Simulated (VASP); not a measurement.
Calculation: vdW-DF-cx, VASP's PBE PAW potentials (set 64) (plane waves; VASP).

The input files of a VASP run:

### POSCAR
```
Ag2O
1
    4.7682468527     0.0000000000     0.0000000000
    0.0000000000     4.7682468527     0.0000000000
    0.0000000000     0.0000000000     4.7682468527
Ag O
4 2
Direct
  0.7500000000   0.2500000000   0.7500000000
  0.2500000000   0.7500000000   0.7500000000
  0.7500000000   0.7500000000   0.2500000000
  0.2500000000   0.2500000000   0.2500000000
  0.0000000000   0.0000000000   0.0000000000
  0.5000000000   0.5000000000   0.5000000000
```

### KPOINTS
```
Automatic mesh
0
Gamma
7 7 7
0 0 0
```

**INCAR**
```
SYSTEM = Ag2O
PREC = Accurate; ENCUT = 520; LREAL = .FALSE.
LASPH = .TRUE.
EDIFF = 1E-7; NELM = 100; ALGO = Normal
LMAXMIX = 4
ISMEAR = 1; SIGMA = 0.1
GGA = CX; LUSE_VDW = .TRUE.; AGGAC = 0.0
ISIF = 2
LWAVE = .FALSE.; LCHARG = .FALSE.
```

POTCAR, in this order: Ag O (PBE.64 set). Program: vasp_std.

Q: What does the run give for the energy per atom (σ→0), pressure, band gap (on the k-mesh)?

A: 
```json
{
  "energy per atom (σ→0)": "-1.059 eV/atom",
  "band gap (on the k-mesh)": "none (metal, semimetal or under 0.01 eV)",
  "pressure": "-2.34 GPa"
}
```

File OSZICAR:
```
...
DAV:  10    -0.635525505625E+01    0.82455E-04   -0.30172E-02  1349   0.103E+00    0.211E-01
DAV:  11    -0.635526553843E+01   -0.10482E-04   -0.67265E-04  1603   0.151E-01    0.145E-01
DAV:  12    -0.635528073051E+01   -0.15192E-04   -0.16385E-04  1355   0.946E-02    0.398E-02
DAV:  13    -0.635525752292E+01    0.23208E-04   -0.12596E-04  1908   0.821E-02    0.116E-02
DAV:  14    -0.635525849342E+01   -0.97050E-06   -0.11020E-05  1345   0.218E-02    0.894E-03
DAV:  15    -0.635525821374E+01    0.27968E-06   -0.26339E-06  1414   0.900E-03    0.104E-03
DAV:  16    -0.635525819079E+01    0.22955E-07   -0.18925E-07   875   0.337E-03
   1 F= -.63552582E+01 E0= -.63553819E+01  d E =0.371034E-03
```

The compound is Ag2O in the cuprite structure. This cell is one point of a volume scan, at 1.03 of the reference volume.
